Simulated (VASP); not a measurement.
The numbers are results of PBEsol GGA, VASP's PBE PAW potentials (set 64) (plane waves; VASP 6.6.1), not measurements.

Input for VASP

INCAR:
```
ALGO = Normal
POTIM = 0.015   ! step
LMAXMIX = 4
LWAVE = .FALSE.
NSW = 1   ! most ionic steps
PREC = Accurate
LASPH = .TRUE.
ISMEAR = 1   ! Methfessel-Paxton
IBRION = 6
GGA = PS   ! PBEsol
NFREE = 2
NELM = 100   ! most electronic steps
ENCUT = 530
SIGMA = 0.1
SYSTEM = TiSe2
LREAL = .FALSE.   ! projection in real space or not
ISIF = 3
EDIFF = 1E-7   ! SCF stop (eV)
LCHARG = .FALSE.
```

File KPOINTS:
```
Automatic mesh
0
Gamma
11 11 6
0 0 0
```

**POSCAR**
```
TiSe2
1
    1.7364954081    -3.0076983406     0.0000000000
    1.7364954081     3.0076983406     0.0000000000
    0.0000000000     0.0000000000     5.9137245590
Ti Se
1 2
Direct
  0.0000000000   0.0000000000   0.0000000000
  0.3333330000   0.6666670000   0.2617782822
  0.6666670000   0.3333330000   0.7382217178
```

POTCAR, in this order: Ti_sv Se (PBE.64 set). Program: vasp_std.

Output of the run:

VASP stops with an error: RE_READ_KPOINTS: the new IBZ does not contain all k-points of the original IBZ. ... try setting KBLOWUP=.FALSE. ... as a last resort: switch off symmetry ----> I REFUSE TO CONTINUE WITH THIS SICK JOB ... BYE!!! <----

Without a dispersion term in the relaxation, distances and binding between the weakly bound layers, chains or molecules are unreliable, and so is what depends on them.

The compound is TiSe2 in the 1T layered structure. It was relaxed first, which changed the volume by -5 %.
